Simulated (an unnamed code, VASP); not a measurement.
# SnS (honeycomb SnS monolayer): VASP beside the unnamed code, part 2 of 2

Wanted: the spread between two codes on one cell, functional and k mesh. Of the first pair: The structure shown is the start of the unnamed-code relaxation below; VASP solves that cell, so the two are compared at the walk's first step.

VASP 6.6.1 and the unnamed code.

So far: The starting structure; the unnamed code: relaxation, PBE with D3(BJ); VASP: single point, PBE with D3(BJ), start cell, pair 1.

## 3. VASP: single point, PBE with D3(BJ), start cell, pair 1 (continued)

Level of this step: PBE with D3(BJ); plane waves and PAW (S, Sn_d) (VASP).

Numbers of over 12 decimals in the logs are rounded to 6 here.

OUTCAR, selected parts (step 3):

```text
ion  position               nearest neighbor table
   1  0.667  0.333  0.479-   2 2.61   2 2.61   2 2.61
   2  0.333  0.667  0.521-   1 2.61   1 2.61   1 2.61

  LATTYP: Found a hexagonal cell.
 ALAT       =     3.7500000000
 C/A-ratio  =     9.0560000000

 Subroutine GETGRP returns: Found  6 space group operations
 (whereof  6 operations were pure point group operations)

The static configuration has the point symmetry C_3v.

 Found     19 irreducible k-points:

   k-points           NKPTS =     19   k-points in BZ     NKDIM =     19   number of bands    NBANDS=     16

   dimension x,y,z NGX =    24 NGY =   24 NGZ =  224
   dimension x,y,z NGXF=    48 NGYF=   48 NGZF=  448

   ENCUT  =  400.0 eV  29.40 Ry    5.42 a.u.   6.12  6.12 55.38*2*pi/ulx,y,z

   NELECT =      20.0000    total number of electrons

 k-points in reciprocal lattice and weights: Automatic mesh
   0.00000000  0.00000000  0.00000000       0.007
   0.08333333  0.00000000  0.00000000       0.042
   0.16666667  0.00000000  0.00000000       0.042
   0.25000000  0.00000000  0.00000000       0.042
   0.33333333  0.00000000  0.00000000       0.042
   0.41666667 -0.00000000  0.00000000       0.042
   0.50000000  0.00000000  0.00000000       0.021
   0.08333333  0.08333333  0.00000000       0.042
   0.16666667  0.08333333  0.00000000       0.083
[...]
0.33333333  0.25000000  0.00000000       0.083
   0.33333333  0.33333333  0.00000000       0.014

 dipolmoment           0.000000      0.000000     -0.075971 electrons x Angstroem

 average (electrostatic) potential at core
       1 -95.1930       2-110.6434

 E-fermi :  -3.5887

 k-point     1 :       0.0000    0.0000    0.0000
  band No.  band energies     occupation
    ...
      6     -17.3188      2.00000
      7     -10.3278      2.00000
      8      -5.2536      2.00000
      9      -5.2536      2.00000
     10      -5.0257      2.00000
     11      -2.0191      0.00000
     12       0.4713      0.00000
     13       0.6960      0.00000
     14       0.6960      0.00000
     15       0.9344      0.00000
    ...

 k-point     2 :       0.0833    0.0000    0.0000
  band No.  band energies     occupation
    ...
      6     -17.2549      2.00000
      7     -10.2985      2.00000
      8      -5.6794      2.00000
      9      -5.3396      2.00000
     10      -4.9550      2.00000
     11      -1.6978      0.00000
     12       0.3061      0.00000
     13       0.5937      0.00000
     14       0.7560      0.00000
     15       1.0369      0.00000
    ...

 k-point     3 :       0.1667    0.0000    0.0000
  band No.  band energies     occupation
    ...
      6     -17.0708      2.00000
      7     -10.2397      2.00000
      8      -6.4735      2.00000
      9      -5.5587      2.00000
     10      -4.8531      2.00000
     11      -1.3600      0.00000
     12      -0.2154      0.00000
     13       0.8584      0.00000
     14       0.9302      0.00000
     15       1.3412      0.00000
    ...

 Edisp (eV)   -0.34056

  Total      -0.22682    -0.22682    -0.01480     0.00000    -0.00000     0.00000
  in kB      -0.87870    -0.87870    -0.05734     0.00000    -0.00000     0.00000
  external pressure =       -0.60 kB  Pullay stress =        0.00 kB

  energy-cutoff  :      400.00
  volume of cell :      413.58
      direct lattice vectors                 reciprocal lattice vectors
     3.750000000  0.000000000  0.000000000     0.266666667  0.153960084  0.000000000
    -1.875000000  3.247595000  0.000000000     0.000000000  0.307920169  0.000000000
     0.000000000  0.000000000 33.960000000     0.000000000  0.000000000  0.029446408

 POSITION                                       TOTAL-FORCE (eV/Angst)
 -----------------------------------------------------------------------------------
      1.87500      1.08253     16.25000        -0.000000      0.000000     -0.003936
      0.00000      2.16506     17.71000         0.000000      0.000000      0.003936
 -----------------------------------------------------------------------------------
    total drift:                                0.000000     -0.000534      0.000777

  FREE ENERGIE OF THE ION-ELECTRON SYSTEM (eV)
  ---------------------------------------------------
  free  energy   TOTEN  =        -8.9625662058 eV

  energy  without entropy=       -8.9625662058  energy(sigma->0) =       -8.96256621

 vacuum level on the upper side and lower side of the slab         0.764         1.892

 total charge
# of ion       s       p       d       tot
------------------------------------------
    1        1.363   2.314   0.000   3.677
    2        1.299   0.859   9.996  12.154
--------------------------------------------------
tot          2.662   3.173   9.996  15.830

[... 3 further parts left out ...]
```

## 4. Side by side

Known differences besides the potentials themselves: the unnamed code cuts the interaction across the vacuum, VASP repeats the sheet with a dipole correction (LDIPOL); the cutoff is 420 eV in the unnamed code and 400 eV in VASP. Total energies have different zeros and are not compared.

The largest component of a force difference here is 21 meV/Å. Where the cell holds vacuum, a pressure given here is an average over it and none of the material.

## 5. The unnamed code: relaxation, PBE with D3(BJ)

This run makes the geometry at which the two programs are then compared.

The structure compared here is the end of the unnamed-code relaxation.

This is the run of step 2 again, met here at its other cell.

## 6. VASP: single point, PBE with D3(BJ), relaxed cell, pair 2

The same cell, functional, mesh and smearing now go to VASP, with its own data sets.

Contents of INCAR:

```
SYSTEM = SnS
PREC = Accurate
ENCUT = 400
EDIFF = 1E-06
NELM = 120
ISMEAR = -1
SIGMA = 0.05
LREAL = .FALSE.
ALGO = Normal
GGA = PE
IVDW = 12
NBANDS = 16
LORBIT = 11
LWAVE = .FALSE.
LCHARG = .FALSE.
ISIF = 2
LDIPOL = .TRUE.
IDIPOL = 3
DIPOL = 0.5 0.5 0.5
LVHAR = .TRUE.
LASPH = .TRUE.
GGA_COMPAT = .FALSE.
EFERMI = MIDGAP
NELMDL = -8
```

Contents of POSCAR:

```
SnS
1.0
    3.7156397920      0.0000000000      0.0000000000
   -1.8578198960      3.2178384512      0.0000000000
    0.0000000000      0.0000000000     33.9600000013
S Sn
1 1
Direct
    0.6666666667      0.3333333333      0.4783289582
    0.3333333333      0.6666666667      0.5216710418
```

Contents of KPOINTS:

```
Automatic mesh
0
Gamma
12 12 1
0 0 0
```

PAW data sets: S and Sn_d (PBE family, release 64).

Launch:

```sh
> mpirun -np 1 vasp_std
```

Output:

```text
[... set-up lines as in an earlier step ...]
 entering main loop
       N       E                     dE             d eps       ncg     rms          rms(c)
DAV:   1     0.108015109182E+03    0.10802E+03   -0.73685E+03   760   0.719E+02
DAV:   2     0.449191092202E+01   -0.10352E+03   -0.10082E+03   784   0.193E+02
DAV:   3    -0.871734154908E+01   -0.13209E+02   -0.13117E+02   832   0.709E+01
DAV:   4    -0.901624618892E+01   -0.29890E+00   -0.29870E+00   792   0.147E+01
[...]
DAV:  23    -0.861890473618E+01   -0.13781E-05   -0.43588E-08   688   0.630E-04    0.701E-04
DAV:  24    -0.861890681833E+01   -0.20822E-05   -0.90855E-08   640   0.653E-04    0.660E-04
DAV:  25    -0.861890694460E+01   -0.12627E-06   -0.17029E-09   672   0.278E-04
   1 F= -.89647289E+01 E0= -.89647289E+01  d E =-.387418E-10
```

OUTCAR, selected parts (step 6):

```text
 Edisp (eV)   -0.34582

  Total      -0.02499    -0.02499     0.00811     0.00000    -0.00000    -0.00000
  in kB      -0.09862    -0.09862     0.03200     0.00000    -0.00000    -0.00000
  external pressure =       -0.06 kB  Pullay stress =        0.00 kB

 POSITION                                       TOTAL-FORCE (eV/Angst)
 -----------------------------------------------------------------------------------
      1.85782      1.07261     16.24405        -0.000000      0.000000     -0.018261
     -0.00000      2.14523     17.71595         0.000000      0.000000      0.018261
 -----------------------------------------------------------------------------------
    total drift:                                0.000000      0.000000     -0.000013

  FREE ENERGIE OF THE ION-ELECTRON SYSTEM (eV)
  ---------------------------------------------------
  free  energy   TOTEN  =        -8.9647288850 eV

  energy  without entropy=       -8.9647288850  energy(sigma->0) =       -8.96472888

[... 1 part as in an earlier step ...]

[... 2 further parts left out ...]
[key lines of the parts left out:]
E-fermi :  -3.5852
```

## 7. Comparison

The two programs side by side:

| quantity | unnamed code | VASP | difference |
| --- | --- | --- | --- |
| gap on the k mesh (eV) | 2.346 | 2.345 | +0.001 |

The largest component of a force difference here is 20 meV/Å. A gap on the mesh is an upper bound, since the band edges may lie between its points. Where the cell holds vacuum, a pressure given here is an average over it and none of the material.

## 8. Summary of results

| Item | Value |
| --- | --- |
| r.m.s. force difference (single point, PBE with D3(BJ), start cell, pair 1) | 12 meV/Å |
| difference in gap on the k mesh (single point, PBE with D3(BJ), relaxed cell, pair 2) | 0.0011 eV |
| r.m.s. force difference (single point, PBE with D3(BJ), relaxed cell, pair 2) | 11 meV/Å |

The r.m.s. force difference is 12 meV/Å (single point, PBE with D3(BJ), start cell, pair 1), at about the 12 meV/Å picked in this series as the mark of a large difference. What causes the difference of the single point, PBE with D3(BJ), start cell, pair 1 pair stays open here. Such differences can come from data sets, numerical settings and the points named under the comparisons, not from the functional's error against experiment.

[Lines on the potential files, build, host, timing and source positions are cut from VASP's logs without a mark.]

[Logs are printed without paths, hosts, clocks, repeated set-up lines and the standing remarks that a program may print on its own settings, such as how far it seeks lower states.]

[Hosts, paths, dates, database ids (printed as entryN), source tags and the programs' standing remarks are cut or masked in the printed files.]

[VASP runs that did not converge can be left out without a line of their own.]
